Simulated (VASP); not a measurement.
Given:

```
CELL_PARAMETERS angstrom
      2.31907    -4.01674     0.00000
      2.31907     4.01674     0.00000
      0.00000     0.00000     7.57814
ATOMIC_POSITIONS crystal
  Ag 0.66667 0.33333 0.50007
  Ag 0.33333 0.66667 0.00007
  I  0.66667 0.33333 0.87493
  I  0.33333 0.66667 0.37493
```

Level of theory: r2SCAN meta-GGA, VASP's PBE PAW potentials (set 64) (plane waves; VASP). Settings: 400 eV cut-off, 6×6×4 Γ-centred mesh, tetrahedra with Blöchl corrections, potentials Ag I.

Unless said otherwise, spin-orbit coupling is left out, though it shifts the bands of the heavy elements here.

Give the energies of bands 8 to 21 at the high-symmetry points, in eV from the valence-band maximum.

```json
[
 {"band": "8", "Γ": "-3.98", "M": "-3.66", "K": "-3.68", "A": "-4.07", "L": "-3.78", "H": "-3.70"},
 {"band": "9", "Γ": "-3.01", "M": "-2.99", "K": "-3.03", "A": "-2.96", "L": "-2.92", "H": "-3.02"},
 {"band": "10", "Γ": "-3.01", "M": "-2.94", "K": "-3.03", "A": "-2.96", "L": "-2.92", "H": "-3.02"},
 {"band": "11", "Γ": "-2.92", "M": "-2.90", "K": "-3.02", "A": "-2.96", "L": "-2.83", "H": "-2.78"},
 {"band": "12", "Γ": "-2.92", "M": "-2.88", "K": "-3.01", "A": "-2.96", "L": "-2.83", "H": "-2.78"},
 {"band": "13", "Γ": "-2.83", "M": "-2.64", "K": "-2.52", "A": "-1.60", "L": "-2.71", "H": "-2.67"},
 {"band": "14", "Γ": "-0.69", "M": "-2.52", "K": "-2.52", "A": "-1.60", "L": "-2.71", "H": "-2.67"},
 {"band": "15", "Γ": "-0.69", "M": "-2.11", "K": "-2.47", "A": "-0.35", "L": "-1.20", "H": "-1.86"},
 {"band": "16", "Γ": "-0.06", "M": "-1.73", "K": "-1.47", "A": "-0.35", "L": "-1.20", "H": "-1.86"},
 {"band": "17", "Γ": "0.00", "M": "-0.99", "K": "-1.47", "A": "-0.35", "L": "-1.19", "H": "-1.09"},
 {"band": "18", "Γ": "0.00", "M": "-0.69", "K": "-1.26", "A": "-0.35", "L": "-1.19", "H": "-1.09"},
 {"band": "19", "Γ": "1.83", "M": "3.77", "K": "4.71", "A": "3.10", "L": "3.67", "H": "4.38"},
 {"band": "20", "Γ": "3.09", "M": "3.97", "K": "4.91", "A": "3.10", "L": "3.67", "H": "4.38"},
 {"band": "21", "Γ": "6.27", "M": "5.13", "K": "4.91", "A": "6.03", "L": "5.27", "H": "5.98"}
]
```

The gap is direct, 1.83 eV, from the valence maximum at Γ to the conduction minimum at Γ.

The compound is AgI in the wurtzite structure. It was relaxed first.
